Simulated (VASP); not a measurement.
Method: PBE GGA, VASP's PBE PAW potentials (set 64) (plane waves; VASP).

Input for VASP

POSCAR:
```
Gd
11.560
  0.1570069204  -0.2719439446   0.0000000000
  0.1570069204   0.2719439446   0.0000000000
  0.0000000000   0.0000000000   0.5000000000
Gd
2
Direct
  0.3333330000   0.6666670000   0.2500000000
  0.6666670000   0.3333330000   0.7500000000
```

**INCAR**
```
# general
SYSTEM =Gd
PREC   =Accurate
ENCUT  =400
LREAL  =.FALSE.
LASPH  =.TRUE.   # aspherical one-centre terms

# electronic loop
EDIFF  =1E-6   # SCF stop (eV)
NELM   =100   # most electronic steps
ALGO   =Normal   # blocked Davidson
LMAXMIX=6

# smearing
ISMEAR =-1   # Fermi-Dirac
SIGMA  =0.3

# functional
GGA    =PE

# ions
ISIF   =2

# output
LWAVE  =.FALSE.
LCHARG =.FALSE.
```

File KPOINTS:
```
kpoints
0
Gamma
10 10 6
0 0 0
```

POTCAR, in this order: Gd_3 (PBE.64 set). Program: vasp_std.

The 4f electrons are frozen in the core of the lanthanide potential, so the 4f levels and their magnetism are missing. The run is not spin-polarised, whereas real Gd is ferromagnetic at low temperature.

Problem. Predict the energy per atom (σ→0), band gap (on the k-mesh).

Solution. 
| Item | Value |
|---|---|
| energy per atom (σ→0) | -4.600 eV/atom |
| band gap (on the k-mesh) | none (metal, semimetal or under 0.01 eV) |

### OSZICAR
```
...
DAV:   6    -0.961057513741E+01   -0.41698E-02   -0.18998E-02  1586   0.111E+00    0.138E+01
DAV:   7    -0.962004039003E+01   -0.94653E-02   -0.34068E-02  1601   0.149E+00    0.199E-01
DAV:   8    -0.961974326553E+01    0.29712E-03   -0.18574E-03  1696   0.323E-01    0.579E-02
DAV:   9    -0.961974957388E+01   -0.63083E-05   -0.20867E-04  1816   0.106E-01    0.330E-02
DAV:  10    -0.961974456485E+01    0.50090E-05   -0.30537E-05  1690   0.385E-02    0.413E-02
DAV:  11    -0.961974596194E+01   -0.13971E-05   -0.46602E-06  1636   0.147E-02    0.141E-03
DAV:  12    -0.961974624699E+01   -0.28505E-06   -0.47401E-07   863   0.444E-03
   1 F= -.96197462E+01 E0= -.92002064E+01  d E =-.839080E+00
```

The compound is Gd in the hcp structure. The cell was not relaxed at this level. The run is one of a series of settings, and its Fermi-Dirac smearing of 0.3 eV is wide: the entropy term is -0.839 eV per cell, so the σ→0 energy is only an extrapolation.
